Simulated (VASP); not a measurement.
Input of a VASP 6.6.1 run:

INCAR

```
SYSTEM = BeTlCl2
ALGO = Normal
EDIFF = 1E-6
EDIFFG = -0.01
ENCUT = 600
GGA = PE
IBRION = 2
ISIF = 3
ISMEAR = 0
LASPH = .True.
LCHARG = .False.
LREAL = .False.
LWAVE = .False.
NELM = 80
NSW = 40
PREC = Accurate
SIGMA = 0.05
```

The input KPOINTS:

```
k-points
0
Gamma
  8 8 3
  0 0 0
```

POSCAR

```
BeTlCl2
1.0
    3.2400178500     -1.8569568100      0.0000000000
    3.2400178500      1.8569568100      0.0000000000
   -0.0917224900      0.0000000000      8.9499850500
Be Tl Cl
1 1 2
Direct
    0.0000000000      0.0000000000      0.0000000000
    0.5000000000      0.5000000000      0.5000000000
    0.3323970100      0.3323970100      0.8771359900
    0.6676029900      0.6676029900      0.1228640100
```

Potentials or basis: VASP PAW PBE potentials, release 64 (Be, Tl_d, Cl).

The run is started by

```sh
$ cat potpaw_PBE.64/Be/POTCAR potpaw_PBE.64/Tl_d/POTCAR potpaw_PBE.64/Cl/POTCAR > POTCAR
$ mpirun -np 1 vasp_std > vasp.out
```

Task: Predict the space group after relaxing (to 0.05 Å).

Result: C2/m (No. 12).

Task: What does it give for the relaxed volume?

Result: 27.79 Å³/atom.

Task: Estimate the relaxed cell.

Result: a = 3.277 Å, b = 3.277 Å, c = 11.951 Å, α = 89.81°, β = 89.81°, γ = 60.06°.

Forces in eV/Å, atoms in the order of the input:
```
Be   0.000  0.000  0.000
Tl   0.000  0.000  0.000
Cl   0.008  0.000 -0.001
Cl  -0.008  0.000  0.001
```

Caveat: this functional lacks dispersion, which binds the layers, so the pressure and a relaxed spacing across them are unreliable; an odd number of electrons without spin polarisation forces a metal; a magnetic or distorted state may lie lower. Spin-orbit coupling is left out, which matters for the levels of Tl.

Time and hardware: the PBE cell relaxation behind this (4 atoms in its input) took 26 min of wall time on one MPI rank of Intel Xeon Platinum 8375C (Ice Lake). The host was shared with other jobs, which can slow a run.
